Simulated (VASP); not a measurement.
Given:

```
Mo
1.0
    2.74013     0.00000     0.00000
    0.00000     4.47461     0.00000
    0.00000     0.00000    24.10873
Mo
7
Cartesian
  1.37006   2.23730   8.17925
  2.28344   0.00000   9.47095
  0.45669   2.23730  10.76267
  1.37006   0.00000  12.05437
  2.28344   2.23730  13.34606
  0.45669   0.00000  14.63779
  1.37006   2.23730  15.92948
```

The numbers are results of PBE GGA, VASP's PBE PAW potentials (set 64) (plane waves; VASP), not measurements. Settings: PREC = Normal, EDIFF = 1E-5, 400 eV cut-off, 10×6×1 Γ-centred mesh, first-order Methfessel-Paxton smearing of 0.10 eV, potentials Mo_sv.

**Question.** The ions are relaxed. Predict the relaxed structure.

**Answer.** 
```
Mo
1.0
    2.74013     0.00000     0.00000
    0.00000     4.47461     0.00000
    0.00000     0.00000    24.10873
Mo
7
Direct
  0.48081   0.50000   0.34733
  0.83154   0.00000   0.39232
  0.18169   0.50000   0.44532
  0.50000   0.00000   0.50000
  0.81831   0.50000   0.55468
  0.16846   0.00000   0.60768
  0.51919   0.50000   0.65267
```

**Question.** How much energy does the relaxation gain?

**Answer.** The energy (σ→0) changes by -64.9 meV/atom, in 12 ionic steps.

The cell is a thin slab with vacuum, built from Mo (bcc): (211) face.
